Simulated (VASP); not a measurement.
Level of theory: PBE GGA, VASP's PBE PAW potentials (set 64) (plane waves; VASP).

Input for VASP

### INCAR
```
LASPH = .True.   # aspherical one-centre terms
SIGMA = 0.05
NELM = 100
EDIFF = 1E-6
DIPOL = 0.5 0.5 0.5
ENCUT = 400   # plane-wave cut-off (eV)
LVHAR = .True.
LCHARG = .False.
LDIPOL = .True.
ISMEAR = 0   # Gaussian
NELMIN = 4
GGA = PE   # PBE
IDIPOL = 3
LORBIT = 11   # lm-projected
PREC = Normal
SYSTEM = ZnS(110) slab
ALGO = Normal   # blocked Davidson
LREAL = .False.   # projection in real space or not
LMAXMIX = 4
LWAVE = .False.
```

**KPOINTS**
```
Automatic
0
Gamma
  4 5 1
```

### POSCAR
```
ZnS(110) slab
1.0
  5.4463108598   0.0000000000   0.0000000000
  0.0000000000   3.8511236573   0.0000000000
  0.0000000000   0.0000000000  30.5051706829
Zn S
8 8
Direct
  0.9428113092   0.0000000000   0.7070334846
  0.5125256419   0.5000000000   0.6618130848
  0.0093063924   0.0000000000   0.5935218507
  0.5103851670   0.5000000000   0.5327047232
  0.0103851670   0.0000000000   0.4672952768
  0.5093063924   0.5000000000   0.4064781493
  0.0125256419   0.0000000000   0.3381869152
  0.4428113092   0.5000000000   0.2929665154
  0.2613354599   0.0000000000   0.6573642239
  0.7465676296   0.5000000000   0.7260010562
  0.2597748214   0.0000000000   0.5309243669
  0.7572935785   0.5000000000   0.5960208195
  0.2572935785   0.0000000000   0.4039791805
  0.7597748214   0.5000000000   0.4690756331
  0.2465676296   0.0000000000   0.2739989438
  0.7613354599   0.5000000000   0.3426357761
```

POTCAR, in this order: Zn S (PBE.64 set). Program: vasp_std. Read from the step before: WAVECAR.

Output of the run:

File OSZICAR:
```
       N       E                     dE             d eps       ncg     rms          rms(c)
DAV:   1    -0.537127348949E+02   -0.53713E+02   -0.63636E-05  1968   0.276E-01    0.106E-02
DAV:   2    -0.537127245110E+02    0.10384E-04   -0.25113E-05  1912   0.121E-01    0.761E-03
DAV:   3    -0.537127214842E+02    0.30268E-05   -0.50671E-06  1400   0.346E-02    0.702E-03
DAV:   4    -0.537127205697E+02    0.91448E-06   -0.65047E-06  1760   0.165E-02
   1 F= -.53712721E+02 E0= -.53712721E+02  d E =-.166624E-15
```

File OUTCAR:
```
------------------------ aborting loop because EDIFF is reached ----------------------------------------
  FORCE on cell =-STRESS in cart. coord.  units (eV):
  Direction    XX          YY          ZZ          XY          YZ          ZX
  --------------------------------------------------------------------------------------
  Total       -0.9373519     -1.3874844     -0.9735212      0.0000000      0.0000000      0.0000000
  in kB       -2.3471989     -3.4743643     -2.4377697      0.0000000      0.0000000      0.0000000
  external PRESSURE =      -2.7531110 kB  Pullay stress =       0.0000000 kB
  volume of cell :      639.83
      direct lattice vectors                 reciprocal lattice vectors
     5.446310860  0.000000000  0.000000000     0.183610526  0.000000000  0.000000000
     0.000000000  3.851123657  0.000000000     0.000000000  0.259664474  0.000000000
     0.000000000  0.000000000 30.505170683     0.000000000  0.000000000  0.032781328
 POSITION                                       TOTAL-FORCE (eV/Angst)
 -----------------------------------------------------------------------------------
      5.13484      0.00000     21.56818         0.002056      0.000000     -0.008040
      2.79137      1.92556     20.18872        -0.007579      0.000000     -0.018844
      0.05069      0.00000     18.10549         0.003305      0.000000      0.009713
      2.77972      1.92556     16.25025        -0.000804      0.000000     -0.009878
      0.05656      0.00000     14.25492        -0.000804      0.000000      0.009878
      2.77384      1.92556     12.39969         0.003305      0.000000     -0.009713
      0.06822      0.00000     10.31645        -0.007579      0.000000      0.018844
      2.41169      1.92556      8.93699         0.002056      0.000000      0.008040
      1.42331      0.00000     20.05301        -0.000285      0.000000      0.001104
      4.06604      1.92556     22.14679        -0.006271      0.000000     -0.019226
      1.41481      0.00000     16.19594        -0.000748      0.000000      0.009349
      4.12446      1.92556     18.18172         0.010326      0.000000     -0.000184
      1.40130      0.00000     12.32345         0.010326      0.000000      0.000184
      4.13797      1.92556     14.30923        -0.000748      0.000000     -0.009349
      1.34288      0.00000      8.35838        -0.006271      0.000000      0.019226
      4.14647      1.92556     10.45216        -0.000285      0.000000     -0.001104
 -----------------------------------------------------------------------------------
    total drift:                               -0.054902      0.000000     -0.000369
  FREE ENERGIE OF THE ION-ELECTRON SYSTEM (eV)
  ---------------------------------------------------
  free  energy   TOTEN  =       -53.7127205697 eV

  energy  without entropy=      -53.7127205697  energy(sigma->0) =      -53.71272057

 total charge

# of ion       s       p       d       tot
------------------------------------------
    1        0.560   0.428   9.786  10.774
    2        0.512   0.451   9.795  10.758
    3        0.512   0.452   9.795  10.759
    4        0.513   0.454   9.796  10.763
    5        0.513   0.454   9.796  10.763
    6        0.512   0.452   9.795  10.759
    7        0.512   0.451   9.795  10.758
    8        0.560   0.428   9.786  10.774
    9        1.317   2.423   0.000   3.740
   10        1.332   2.384   0.000   3.716
   11        1.316   2.423   0.000   3.739
   12        1.317   2.417   0.000   3.734
   13        1.317   2.417   0.000   3.734
   14        1.316   2.423   0.000   3.739
   15        1.332   2.384   0.000   3.716
   16        1.317   2.423   0.000   3.740
--------------------------------------------------
tot         14.758  22.863  78.345 115.966
```
(Selected blocks of OUTCAR.)

The cell is a thin slab with vacuum, built from ZnS (zinc blende): (110) face.
